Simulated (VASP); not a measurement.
These are r2SCAN meta-GGA, VASP's PBE PAW potentials (set 64) (plane waves; VASP) values and carry that method's errors.

VASP ran on this input.

**INCAR**
```
SYSTEM=MgSe(110) slab
PREC=Normal; ENCUT=400; LREAL=.False.
LASPH=.True.
EDIFF=1E-6; NELM=100; NELMIN=4
ALGO=Normal; LMAXMIX=4; LMIXTAU=.True.
ISMEAR=0; SIGMA=0.05
METAGGA=R2SCAN
LWAVE=.False.; LCHARG=.False.; LORBIT=11
LVHAR=.True.
DIPOL=0.5 0.5 0.5
LDIPOL=.True.; IDIPOL=3
```

**KPOINTS**
```
Automatic mesh
0
Gamma
5 4 1
0 0 0
```

File POSCAR:
```
MgSe(110) slab
1
    3.8634361042     0.0000000000     0.0000000000
    0.0000000000     5.4637237717     0.0000000000
    0.0000000000     0.0000000000    26.6005384548
Mg Se
6 6
Direct
  0.0000000000   0.0000000000   0.3301251924
  0.5000000000   0.5000000000   0.3813071265
  0.0000000000   0.0000000000   0.4697865970
  0.5000000000   0.5000000000   0.5302134030
  0.0000000000   0.0000000000   0.6186928735
  0.5000000000   0.5000000000   0.6698748076
  0.5000000000   0.0000000000   0.3927942852
  0.0000000000   0.5000000000   0.3144704291
  0.5000000000   0.0000000000   0.5382188357
  0.0000000000   0.5000000000   0.4617811643
  0.5000000000   0.0000000000   0.6855295709
  0.0000000000   0.5000000000   0.6072057148
```

POTCAR, in this order: Mg Se (PBE.64 set). Program: vasp_std. Read from the step before: WAVECAR.

What VASP printed:

File OSZICAR:
```
       N       E                     dE             d eps       ncg     rms          rms(c)
DAV:   1    -0.126133554279E+03   -0.12613E+03   -0.92801E-06   558   0.188E-02    0.108E-03
DAV:   2    -0.126133554618E+03   -0.33834E-06   -0.70189E-07   426   0.578E-03    0.656E-04
DAV:   3    -0.126133554640E+03   -0.21859E-07   -0.18588E-07   370   0.323E-03    0.550E-04
DAV:   4    -0.126133554368E+03    0.27167E-06   -0.19830E-07   363   0.334E-03
   1 F= -.12613355E+03 E0= -.12613355E+03  d E =-.112225E-12
```

File OUTCAR:
```
------------------------ aborting loop because EDIFF is reached ----------------------------------------
  FORCE on cell =-STRESS in cart. coord.  units (eV):
  Direction    XX          YY          ZZ          XY          YZ          ZX
  --------------------------------------------------------------------------------------
  Total        4.6491802     -8.3608038      0.1287883      0.0000000      0.0000000      0.0000000
  in kB       13.2658189    -23.8564444      0.3674803      0.0000000      0.0000000      0.0000000
  external PRESSURE =      -3.4077151 kB  Pullay stress =       0.0000000 kB
  volume of cell :      561.50
      direct lattice vectors                 reciprocal lattice vectors
     3.863436104  0.000000000  0.000000000     0.258836945  0.000000000  0.000000000
     0.000000000  5.463723772  0.000000000     0.000000000  0.183025358  0.000000000
     0.000000000  0.000000000 26.600538455     0.000000000  0.000000000  0.037593224
 POSITION                                       TOTAL-FORCE (eV/Angst)
 -----------------------------------------------------------------------------------
      0.00000      0.00000      8.78151         0.000000      0.000000     -0.015872
      1.93172      2.73186     10.14297         0.000000      0.000000     -0.006634
      0.00000      0.00000     12.49658         0.000000      0.000000     -0.005272
      1.93172      2.73186     14.10396         0.000000      0.000000      0.005272
      0.00000      0.00000     16.45756         0.000000      0.000000      0.006634
      1.93172      2.73186     17.81903         0.000000      0.000000      0.015872
      1.93172      0.00000     10.44854         0.000000      0.000000     -0.003020
      0.00000      2.73186      8.36508         0.000000      0.000000     -0.000757
      1.93172      0.00000     14.31691         0.000000      0.000000     -0.000504
      0.00000      2.73186     12.28363         0.000000      0.000000      0.000504
      1.93172      0.00000     18.23546         0.000000      0.000000      0.000757
      0.00000      2.73186     16.15200         0.000000      0.000000      0.003020
 -----------------------------------------------------------------------------------
    total drift:                                0.000000      0.000000      0.000000
  FREE ENERGIE OF THE ION-ELECTRON SYSTEM (eV)
  ---------------------------------------------------
  free  energy   TOTEN  =      -126.1335543679 eV

  energy  without entropy=     -126.1335543679  energy(sigma->0) =     -126.13355437

 total charge

# of ion       s       p       d       tot
------------------------------------------
    1        0.141   0.111   0.027   0.280
    2        0.135   0.120   0.031   0.286
    3        0.129   0.116   0.031   0.277
    4        0.129   0.116   0.031   0.277
    5        0.135   0.120   0.031   0.286
    6        0.141   0.111   0.027   0.280
    7        1.430   2.581   0.013   4.024
    8        1.430   2.491   0.010   3.931
    9        1.428   2.560   0.011   3.999
   10        1.428   2.560   0.011   3.999
   11        1.430   2.491   0.010   3.931
   12        1.430   2.581   0.013   4.024
--------------------------------------------------
tot          9.386  15.961   0.249  25.597
```
(Selected blocks of OUTCAR.)

OUTCAR:
```
 val. band max:       -1.4617710748   @ k =   0.0000   0.0000   0.0000

 cond. band min:       0.3280896686   @ k =   0.0000   0.0000   0.0000


 Fermi energy:        -1.2195131914

 k-point     1 :       0.0000    0.0000    0.0000
  band No.  band energies     occupation
      1     -15.1530      2.00000
      2     -14.8972      2.00000
      3     -14.1934      2.00000
      4     -13.7175      2.00000
      5     -13.3735      2.00000
      6     -13.3694      2.00000
      7      -5.9655      2.00000
      8      -5.5632      2.00000
      9      -5.4789      2.00000
     10      -5.3600      2.00000
     11      -4.6131      2.00000
     12      -4.5417      2.00000
     13      -4.0639      2.00000
     14      -3.6437      2.00000
     15      -3.5376      2.00000
     16      -3.4047      2.00000
     17      -2.9502      2.00000
     18      -2.7440      2.00000
     19      -2.5937      2.00000
     20      -2.4718      2.00000
     21      -2.1048      2.00000
     22      -1.9136      2.00000
     23      -1.4689      2.00000
     24      -1.4618      2.00000
     25       0.3281      0.00000
     26       0.4592      0.00000
     27       1.5130      0.00000
     28       2.2457      0.00000
     29       2.8617      0.00000
     30       3.0534      0.00000
     31       3.6185      0.00000

 k-point     2 :       0.2000    0.0000    0.0000
  band No.  band energies     occupation
      1     -14.9434      2.00000
      2     -14.7208      2.00000
      3     -14.0731      2.00000
      4     -13.6817      2.00000
      5     -13.2913      2.00000
      6     -13.2879      2.00000
      7      -5.6528      2.00000
      8      -5.4845      2.00000
      9      -5.3859      2.00000
     10      -5.1935      2.00000
     11      -4.8423      2.00000
     12      -4.6851      2.00000
     13      -4.3155      2.00000
     14      -4.1583      2.00000
     15      -4.1530      2.00000
     16      -3.4298      2.00000
     17      -3.3801      2.00000
...
```

The cell is a thin slab with vacuum, built from MgSe (rock salt): (110) face.
